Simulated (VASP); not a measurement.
# In4Hg2Se8S (a cell with a defect) in VASP: a series of runs

One crystal, In4Hg2Se8S (a cell with a defect), is run at these levels: PBE; tasks: single point.

Everything below comes from runs of VASP 6.6.1. Logs are shortened: lines on timing, memory, paths and dates and some standing lists are left out, and cuts for length are marked.

## Step 1: The crystal as given

The cell holds a defect, 15 atoms: a = 7.276 Å, b = 5.840 Å, c = 10.940 Å, α = 74.35°, β = 103.84°, γ = 113.74°.

The cell was built by a generator and needn't be a form met in nature.

## Step 2: Single point, PBE

Input file INCAR:

```
SYSTEM = In4Hg2Se8S
ALGO     = Fast           ! electronic algorithm
EDIFF    = 1E-6           ! SCF threshold, eV
ENCUT    = 520            ! plane-wave cutoff, eV
GGA      = PE             ! functional
ISIF     = 2              ! what is computed and relaxed
ISMEAR   = -1             ! smearing method
LASPH    = .TRUE.         ! aspherical terms in the spheres
LCHARG   = .TRUE.         ! write CHGCAR
LELF     = .TRUE.         ! ELF
LREAL    = Auto         
LVHAR    = .TRUE.       
LWAVE    = .FALSE.        ! write WAVECAR
NBANDS   = 78             ! bands
NELM     = 60             ! most SCF steps
PREC     = Accurate       ! precision mode
SIGMA    = 0.1            ! smearing width, eV
```

Input file KPOINTS:

```
k-points
0
G
  2 3 2
  0 0 0
```

Input file POSCAR:

```
In4Hg2Se8S
1.0
   -2.9245350000      2.9109820000      5.9927290000
    5.8402730000      0.0055970000     -0.0070320000
    2.9357290000      8.6881790000     -5.9653940000
Se Hg In S
8 2 4 1
Direct
    0.3162224569      0.4298793104      0.0630147106
    0.8211047167      0.4256770284      0.5323074531
    0.1256156691      0.0643766754      0.4397977680
    0.5531199326      0.0669237485      0.8941723300
    0.1142029053      0.8228089386      0.8021944687
    0.6113587782      0.7980581256      0.3271258419
    0.3940375782      0.6290149263      0.7294071756
    0.9294306526      0.6019621027      0.2313076098
    1.0137315060      0.9993374075      0.9967517407
    0.4768529031      1.0227913562      0.4952992128
    0.1332527174      0.2599688235      0.6317668746
    0.6258680760      0.2131643706      0.1266697216
    0.2485901731      0.5087079251      0.2537078532
    0.7280568167      0.5072911249      0.7288043217
    0.7822121863      0.6222032626      0.9643727338
```

Potentials or basis: VASP PAW PBE potentials, release 64 (Se, Hg, In_d, S).

On the command line:

```console
cat potpaw_PBE.64/Se/POTCAR potpaw_PBE.64/Hg/POTCAR potpaw_PBE.64/In_d/POTCAR potpaw_PBE.64/S/POTCAR > POTCAR
mpirun -np 1 vasp_std > vasp.out
```

OUTCAR:

```text
SYSTEM = In4Hg2Se8S
   EDIFF = 1E-6
   ENCUT = 520
   GGA = PE
   ISIF = 2
   ISMEAR = -1
   LASPH = .TRUE.
   LREAL = Auto
   NELM = 60
   PREC = Accurate

 ion  position               nearest neighbor table
   1  0.316  0.430  0.063-  13 2.45   9 2.73  12 2.87
   2  0.821  0.426  0.532-  14 2.61  10 2.69  11 2.70
   3  0.126  0.064  0.440-  10 2.58  11 2.63  13 2.80
   4  0.553  0.067  0.894-  14 2.73  12 2.76
   5  0.114  0.823  0.802-  11 2.70  14 2.74   9 2.94
   6  0.611  0.798  0.327-  13 2.57  12 2.78  10 3.04
   7  0.394  0.629  0.729-  11 2.52  14 2.80  10 2.94
   8  0.929  0.602  0.231-  13 2.53  12 2.74   9 2.96
   9  0.014  0.999  0.997-  15 2.23   1 2.73   5 2.94   8 2.96
  10  0.477  0.023  0.495-   3 2.58   2 2.69   7 2.94   6 3.04  14 3.92  13 3.93
  11  0.133  0.260  0.632-   7 2.52   3 2.63   5 2.70   2 2.70  14 3.94
  12  0.626  0.213  0.127-  15 2.58   8 2.74   4 2.76   6 2.78   1 2.87  13 4.01
  13  0.249  0.509  0.254-   1 2.45   8 2.53   6 2.57   3 2.80  10 3.93  12 4.01
  14  0.728  0.507  0.729-   2 2.61   4 2.73  15 2.74   5 2.74   7 2.80  10 3.92  11 3.94
  15  0.782  0.622  0.964-   9 2.23  12 2.58  14 2.74

  LATTYP: Found a triclinic cell.
 ALAT       =     7.2688740341
 B/A-ratio  =     1.5957352619
 C/A-ratio  =     0.8034641800
 COS(alpha) =     0.0019205694
 COS(beta)  =     0.4005190531
 COS(gamma) =     0.4035686234

  Lattice vectors:

 A1 = (  -2.9157380000,  -2.9165790000,  -5.9856970000)
 A2 = (  -0.0111940000, -11.5991610000,  -0.0273350000)
 A3 = (  -5.8402730000,  -0.0055970000,   0.0070320000)

Analysis of symmetry for initial positions (statically):
=====================================================================
 Subroutine PRICEL returns:
 Original cell was already a primitive cell.

 Routine SETGRP: Setting up the symmetry group for a
 triclinic supercell.

 Subroutine GETGRP returns: Found  1 space group operations
 (whereof  1 operations were pure point group operations)
 out of a pool of  2 trial point group operations.

The static configuration has the point symmetry C_1 .

Analysis of symmetry for dynamics (positions and initial velocities):
=====================================================================
 Subroutine PRICEL returns:
 Original cell was already a primitive cell.

 Routine SETGRP: Setting up the symmetry group for a
 triclinic supercell.

 Subroutine GETGRP returns: Found  1 space group operations
 (whereof  1 operations were pure point group operations)
 out of a pool of  2 trial point group operations.

The dynamic configuration has the point symmetry C_1 .

 Subroutine INISYM returns: Found  1 space group operations
 (whereof  1 operations are pure point group operations),
 and found     1 'primitive' translations

----------------------------------------------------------------------------------------

                                     Primitive cell

  volume of cell :     405.2567

  direct lattice vectors                    reciprocal lattice vectors
    -2.924535000  2.910982000  5.992729000     0.000068369  0.085918092  0.125167336
     5.840273000  0.005597000 -0.007032000     0.171326103 -0.000362794  0.083785746
     2.935729000  8.688179000 -5.965394000    -0.000133277  0.086312219 -0.041991401

  length of vectors
     7.275955060  5.840279915 10.940241527     0.151818264  0.190716586  0.095984867

  position of ions in fractional coordinates (direct lattice)
     0.316222457  0.429879310  0.063014711
     0.821104717  0.425677028  0.532307453
     0.125615669  0.064376675  0.439797768
     0.553119933  0.066923749  0.894172330
     0.114202905  0.822808939  0.802194469
     0.611358778  0.798058126  0.327125842
     0.394037578  0.629014926  0.729407176
[... 28 lines left out ...]

 KPOINTS: k-points

Automatic generation of k-mesh.
 Grid dimensions read from file:
 generate k-points for:    2    3    2

 Generating k-lattice:

  Cartesian coordinates                     Fractional coordinates (reciprocal lattice)
     0.000034184  0.042959046  0.062583668     0.500000000 -0.000000000 -0.000000000
     0.057108701 -0.000120931  0.027928582     0.000000000  0.333333333 -0.000000000
    -0.000066638  0.043156110 -0.020995701     0.000000000 -0.000000000  0.500000000

  Length of vectors
     0.075909132  0.063572195  0.047992434

  Shift w.r.t. Gamma in fractional coordinates (k-lattice)
     0.000000000  0.000000000  0.000000000

 Subroutine IBZKPT returns following result:
 ===========================================

 Found      8 irreducible k-points:

 Following reciprocal coordinates:
            Coordinates               Weight
  0.000000  0.000000  0.000000      1.000000
  0.500000  0.000000 -0.000000      1.000000
 -0.000000  0.333333 -0.000000      2.000000
  0.500000  0.333333 -0.000000      2.000000
 -0.000000 -0.000000  0.500000      1.000000
  0.500000  0.000000  0.500000      1.000000
 -0.000000  0.333333  0.500000      2.000000
  0.500000  0.333333  0.500000      2.000000
   k-points           NKPTS =      8   k-points in BZ     NKDIM =      8   number of bands    NBANDS=     78
   number of dos      NEDOS =    301   number of ions     NIONS =     15
   total plane-waves  NPLWV = 217728
   dimension x,y,z NGX =    54 NGY =   48 NGZ =   84
   dimension x,y,z NGXF=   108 NGYF=   96 NGZF=  168
   ions per type =               8   2   4   1
   NGX,Y,Z   is equivalent  to a cutoff of  12.34, 13.66, 12.76 a.u.
   NGXF,Y,Z  is equivalent  to a cutoff of  24.68, 27.33, 25.53 a.u.
 SYSTEM =  In4Hg2Se8S
   PREC   = accura    normal or accurate (medium, high low for compatibility)
   ISTART =      0    job   : 0-new  1-cont  2-samecut
   ICHARG =      2    charge: 1-file 2-atom 10-const
   ISPIN  =      1    spin polarized calculation?
   LNONCOLLINEAR =      F non collinear calculations
   LSORBIT =      F    spin-orbit coupling
   LASPH  =      T    aspherical Exc in radial PAW
   ENCUT  =  520.0 eV  38.22 Ry    6.18 a.u.  13.53 10.86 20.34*2*pi/ulx,y,z
   NELM   =     60;   NELMIN=  2; NELMDL= -5     # of ELM steps
   EDIFF  = 0.1E-05   stopping-criterion for ELM
   LREAL  =      T    real-space projection
   EDIFFG = 0.1E-04   stopping-criterion for IOM
   NSW    =      0    number of steps for IOM
   IBRION =     -1    ionic relax: 0-MD 1-quasi-New 2-CG
   NFREE  =      0    steps in history (QN), initial steepest desc. (CG)
   ISIF   =      2    stress and relaxation
   ISYM   =      2    0-nonsym 1-usesym 2-fastsym
   POTIM  = 0.5000    time-step for ionic-motion
   TEBEG  =    0.0;   TEEND  =   0.0 temperature during run
   PSTRESS=    0.0 pullay stress
   NELECT =     130.0000    total number of electrons
   NUPDOWN=      -1.0000    fix difference up-down
   EMIN   =  10.00;   EMAX   =-10.00  energy-range for DOS
   EFERMI =   0.00;   METHOD = LEGACY
   ISMEAR =    -1;   SIGMA  =   0.10  broadening in eV -4-tet -1-fermi 0-gaus
   EFERMI_NEDOS =   21; number of points for ismear=-14 and -15
   IALGO  =     68    algorithm
   IMIX   =      4    mixing-type and parameters
     AMIX     =   0.40;   BMIX     =  1.00
     AMIX_MAG =   1.60;   BMIX_MAG =  1.00
  volume/ion in A,a.u.               =      27.02       182.32
  Fermi-wavevector in a.u.,A,eV,Ry     =   1.120674  2.117766 17.087688  1.255910
  Thomas-Fermi vector in A             =   2.257322
   LORBIT       =      0    0 simple, 1 ext, 2 COOP (PROOUT), +10 PAW based schemes
   GGA     = PE    functional components
   LHFCALC =     F    Hartree Fock is set to
   AEXX    =    0.0000 exact exchange contribution
   IVDW    =     0    specifies the selected vdW correction
   LEPSILON=     F    determine dielectric tensor
   LRPA    =     F    only Hartree local field effects (RPA)
 non-spin polarized calculation
 RMM-DIIS sequential band-by-band and
  energy-cutoff  :      520.00
  volume of cell :      405.26
 maximum number of plane-waves:     10923
   NGX = 27   NGY = 21   NGZ = 41

 number of electron     130.0000006 magnetization

 Free energy of the ion-electron system (eV)
  ---------------------------------------------------
  ext. energy  EPLUGINS =         0.00000000
  ---------------------------------------------------
  free energy    TOTEN  =       -44.45660230 eV

  energy without entropy =      -44.25366248  energy(sigma->0) =      -44.35513239

 E-fermi :   3.6271     XC(G=0):  -9.2254

 val. band max:        3.6144541057   @ k =  -0.0000  -0.0000   0.5000
 cond. band min:       3.6363950311   @ k =  -0.0000   0.3333   0.5000
 fundamental gap:      0.0219409254
 Fermi energy:         3.6271451459

 k-point     1 :       0.0000    0.0000    0.0000
  band No.  band energies     occupation
      1     -11.3553      2.00000
      2     -11.2539      2.00000
      3     -11.2168      2.00000
      4     -11.1927      2.00000
      5     -11.1163      2.00000
      6     -11.1119      2.00000
[... 629 lines left out ...]
     76       7.3795      0.00000
     77       7.7048      0.00000
 [bands above 77 left out]

------------------------ aborting loop because EDIFF is reached ----------------------------------------

  FORCE on cell =-STRESS in cart. coord.  units (eV):
  Direction    XX          YY          ZZ          XY          YZ          ZX
  --------------------------------------------------------------------------------------
  -------------------------------------------------------------------------------------
  Total        7.9771201      9.7050137      8.4778532      3.3720610     -0.0152189      0.3442775
  in kB       31.5374428     38.3686481     33.5170845     13.3314002     -0.0601677      1.3610969
  external PRESSURE =      34.4743918 kB  Pullay stress =       0.0000000 kB

 VOLUME and BASIS-vectors are now :
 -----------------------------------------------------------------------------
  energy-cutoff  :      520.00
  volume of cell :      405.26
      direct lattice vectors                 reciprocal lattice vectors
    -2.924535000  2.910982000  5.992729000     0.000068369  0.085918092  0.125167336
     5.840273000  0.005597000 -0.007032000     0.171326103 -0.000362794  0.083785746
     2.935729000  8.688179000 -5.965394000    -0.000133277  0.086312219 -0.041991401

 POSITION                                       TOTAL-FORCE (eV/Angst)
 -----------------------------------------------------------------------------------
      1.77080      1.47041      1.51611        -1.897224     -1.340392      0.475401
      1.64743      7.01739      1.74224        -0.568174     -0.250142      0.016040
      1.29974      4.18707     -1.87124         0.479132     -0.538096      0.536326
      1.39828      9.37923     -2.01986        -0.082348      0.406035      0.091790
      6.82646      7.30666     -4.10681         0.354749     -0.103728      0.449442
      3.83329      4.62625      1.70666         1.284679     -0.127609     -0.097500
      4.66258      7.48778     -1.99426         0.205185     -0.062253      0.994537
      1.47653      4.71857      4.18575         0.224111      0.630959     -0.793019
      8.72244      8.70552     -5.87075         2.758044      1.513472      1.633112
      0.19260      5.69149     -0.09716        -0.494759      0.302932      0.303646
      2.98328      5.87826     -2.97202        -0.526558     -0.353265     -0.332955
     -0.21357      2.92361      2.99352        -0.321601     -0.053893     -0.632706
      2.98880      2.93075     -0.02731        -0.201309      1.081518     -1.234374
      2.97306      8.45418      0.01188         0.241599      0.322100     -0.720984
      4.17737     10.65913     -1.06965        -1.455525     -1.427636     -0.688757
 -----------------------------------------------------------------------------------
    total drift:                                0.025984     -0.003639      0.014129

  FREE ENERGIE OF THE ION-ELECTRON SYSTEM (eV)
  ---------------------------------------------------
  free  energy   TOTEN  =       -44.4566022986 eV

  energy  without entropy=      -44.2536624840  energy(sigma->0) =      -44.35513239
```

Wall time 11 min (1 thread of Intel Xeon Platinum 8488C (Sapphire Rapids), shared host); peak memory 0.59 GiB.

What came out:

- Free energy: -44.4566 eV
- Pressure: 3.4 GPa
- Largest force: 3.545 eV/Å
- Band gap on the k mesh: none (metal or under the smearing width)

Forces in eV/Å, atoms in the order of the input:
```
Se  -1.897 -1.340  0.475
Se  -0.568 -0.250  0.016
Se   0.479 -0.538  0.536
Se  -0.082  0.406  0.092
Se   0.355 -0.104  0.449
Se   1.285 -0.128 -0.098
Se   0.205 -0.062  0.995
Se   0.224  0.631 -0.793
Hg   2.758  1.513  1.633
Hg  -0.495  0.303  0.304
In  -0.527 -0.353 -0.333
In  -0.322 -0.054 -0.633
In  -0.201  1.082 -1.234
In   0.242  0.322 -0.721
S   -1.456 -1.428 -0.689
```

Levels at points of the mesh, in eV from the Fermi level:
```tsv
k point	band 63	band 64	band 65	band 66	band 67	band 68
(0.00, 0.00, 0.00)	-0.47	-0.41	-0.17	0.09	0.17	1.52
(0.50, 0.00, 0.00)	-0.83	-0.38	-0.33	-0.06	1.20	1.35
(0.00, 0.00, 0.50)	-0.81	-0.39	-0.01	0.11	0.94	1.32
(0.50, 0.00, 0.50)	-1.17	-0.45	-0.24	0.21	0.88	1.29
```

Caveat: the k mesh is coarse (spacing up to 0.48 Å⁻¹), so the values aren't converged. Spin-orbit coupling is left out, which matters for the levels of Hg.

## Step 3: Single point, PBE

Input file INCAR:

```
PREC = Accurate ; ENCUT = 520
EDIFF = 1E-6 ; ISMEAR = -1
SIGMA = 0.1 ; LREAL = Auto
LASPH = T ; NELM = 80
ALGO = Fast ; ISIF = 2
LWAVE = F ; LCHARG = F
GGA = PE ; NBANDS = 78
```

Input file KPOINTS:

```
regular mesh
0
Gamma
  2 3 2
```

Input file POSCAR:

```
In4Hg2Se8S
1.0
   -2.9245350000      2.9109820000      5.9927290000
    5.8402730000      0.0055970000     -0.0070320000
    2.9357290000      8.6881790000     -5.9653940000
Se Hg In S
8 2 4 1
Direct
    0.2881844974      0.3533957076      0.0407834783
    0.8328099268      0.4498350474      0.5356558108
    0.1450938109      0.0924169554      0.4376240718
    0.6137823336      0.0752591866      0.9129782489
    0.0893832634      0.8477569289      0.8092540489
    0.6028858377      0.8403428005      0.3205525323
    0.4159403203      0.6545715818      0.7099631093
    0.9295736553      0.6385386693      0.2080003095
    1.0144570145      1.0074772535      0.9939288821
    0.4811851179      0.9963639229      0.5040003359
    0.1257374072      0.2236966005      0.6380163946
    0.6195367026      0.2339582610      0.1226692436
    0.2488826233      0.4880812840      0.2638278254
    0.7219271556      0.4982979899      0.7444099702
    0.6915918938      0.6187692171      0.9370584094
```

Potentials or basis: VASP PAW PBE potentials, release 64 (Se, Hg, In_d, S).

On the command line:

```console
cat potpaw_PBE.64/Se/POTCAR potpaw_PBE.64/Hg/POTCAR potpaw_PBE.64/In_d/POTCAR potpaw_PBE.64/S/POTCAR > POTCAR
mpirun -np 1 vasp_std > vasp.out
```

Wall time 9.1 min (1 thread of Intel Xeon Platinum 8488C (Sapphire Rapids), shared host); peak memory 0.59 GiB.

It converged, with:

| Item | Value |
| --- | --- |
| Free energy | -44.7011 eV |
| Pressure | 5.4 GPa |
| Largest force | 4.181 eV/Å |
| Band gap on the k mesh | none (metal or under the smearing width) |

Forces on the atoms (eV/Å):
```
Se   3.106  2.426  1.397
Se  -0.720  0.185 -0.585
Se  -0.476 -0.545 -0.107
Se  -0.696  0.578  0.147
Se  -0.968  0.449  0.311
Se   0.332 -0.153 -0.200
Se  -0.705 -0.489 -0.430
Se  -0.626  0.930 -0.300
Hg  -1.912 -1.810 -2.426
Hg   0.149 -0.045  1.122
In   1.808 -0.718  0.261
In  -0.399  0.519 -0.191
In   0.396 -0.815  0.458
In  -0.614 -0.782  1.251
S    1.325  0.271 -0.708
```

Stress tensor (GPa, compression positive):
```
 5.07  0.23  2.00
 0.23  5.39 -0.28
 2.00 -0.28  5.67
```

Levels at points of the mesh, in eV from the Fermi level:
| k point | band 61 | band 62 | band 63 | band 64 | band 65 | band 66 | band 67 | band 68 | band 69 | band 70 |
| --- | --- | --- | --- | --- | --- | --- | --- | --- | --- | --- |
| (0.00, 0.00, 0.00) | -0.98 | -0.87 | -0.64 | -0.35 | 0.06 | 0.14 | 0.89 | 1.64 | 2.03 | 2.29 |
| (0.50, 0.00, 0.00) | -1.44 | -1.21 | -1.05 | -0.36 | 0.14 | 0.87 | 1.46 | 1.54 | 1.57 | 2.02 |
| (0.00, 0.00, 0.50) | -1.25 | -1.02 | -0.88 | -0.49 | -0.01 | 0.89 | 1.20 | 1.44 | 2.05 | 2.21 |
| (0.50, 0.00, 0.50) | -1.56 | -1.35 | -1.17 | -0.24 | 0.22 | 0.81 | 1.15 | 1.22 | 1.80 | 2.05 |

Caveat: the k mesh is coarse (spacing up to 0.48 Å⁻¹), so the values aren't converged.

## Step 4: Single point, PBE

Input file INCAR:

```
SYSTEM = In4Hg2Se8S
PREC = Accurate ; ENCUT = 520
EDIFF = 1E-7 ; ISMEAR = -1
SIGMA = 0.1 ; LREAL = Auto
LASPH = .TRUE. ; NELM = 60
ALGO = Fast ; ISIF = 2
LWAVE = .FALSE. ; LCHARG = .FALSE.
GGA = PE ; NBANDS = 78
```

Input file KPOINTS:

```
Automatic mesh
0
G
  2 3 2
  0 0 0
```

Input file POSCAR:

```
In4Hg2Se8S
1.0
   -2.9245350000      2.9109820000      5.9927290000
    5.8402730000      0.0055970000     -0.0070320000
    2.9357290000      8.6881790000     -5.9653940000
Se Hg In S
8 2 4 1
Direct
    0.2952092544      0.3810417156      0.0492065695
    0.8298596218      0.4479100106      0.5330286848
    0.1374341576      0.0756541821      0.4473025020
    0.5822278629      0.0788353729      0.9017213998
    0.0972619548      0.8347431423      0.8061585912
    0.6074473611      0.8084602653      0.3247051786
    0.4039066512      0.6435738026      0.7229882034
    0.9258270558      0.6231781461      0.2120294917
    1.0158918833      1.0036331979      0.9957971261
    0.4758686013      1.0093746268      0.4994319981
    0.1305510314      0.2335568485      0.6340484099
    0.6267486271      0.2339144939      0.1212655504
    0.2516264494      0.5024708991      0.2583086289
    0.7251082279      0.5017043558      0.7390259756
    0.7463760208      0.6071666504      0.9572371295
```

On the command line:

```console
cat potpaw_PBE.64/Se/POTCAR potpaw_PBE.64/Hg/POTCAR potpaw_PBE.64/In_d/POTCAR potpaw_PBE.64/S/POTCAR > POTCAR
mpirun -np 1 vasp_std > vasp.out
```

Wall time 9 min (1 thread of Intel Xeon Platinum 8488C (Sapphire Rapids), shared host); peak memory 0.59 GiB.

Results (log left out):

```
Free energy            : -44.5203 eV
Pressure               : 4.4 GPa
Largest force          : 1.888 eV/Å
Band gap on the k mesh : 0.05 eV, indirect (least direct gap 0.12 eV)
```

Forces on the atoms (eV/Å):
```
Se   0.907  0.798  0.289
Se  -0.895  0.007 -0.423
Se  -0.071 -1.714  0.788
Se  -0.848  0.321 -0.095
Se  -0.164  0.166  0.565
Se   1.182 -0.145  0.115
Se  -0.456 -0.483  0.526
Se  -0.037  1.536 -0.379
Hg   0.087 -0.469 -0.325
Hg  -0.428  0.626  0.862
In   1.587  0.281 -0.393
In  -1.163  0.516 -1.379
In  -0.489 -0.178 -0.562
In   0.046 -0.591  0.344
S    0.742 -0.670  0.068
```

Stress tensor (GPa, compression positive):
```
 4.01  1.07  1.23
 1.07  4.77 -0.33
 1.23 -0.33  4.50
```

Levels at points of the mesh, in eV from the valence-band top:
| k point | band 63 | band 64 | band 65 | band 66 | band 67 | band 68 |
| --- | --- | --- | --- | --- | --- | --- |
| (0.00, 0.00, 0.00) | -0.57 | -0.17 | -0.09 | 0.06 | 0.35 | 1.55 |
| (0.50, 0.00, 0.00) | -0.89 | -0.22 | -0.10 | 0.18 | 1.36 | 1.45 |
| (0.00, 0.00, 0.50) | -0.82 | -0.25 | -0.05 | 0.27 | 1.08 | 1.42 |
| (0.50, 0.00, 0.50) | -1.09 | -0.23 | 0.00 | 0.26 | 1.03 | 1.27 |

Caveat: the k mesh is coarse (spacing up to 0.48 Å⁻¹), so the values aren't converged; spin-orbit coupling is left out, which moves the levels of the heavy elements. A hybrid or GW would open this gap; PBE tends to underestimate it.
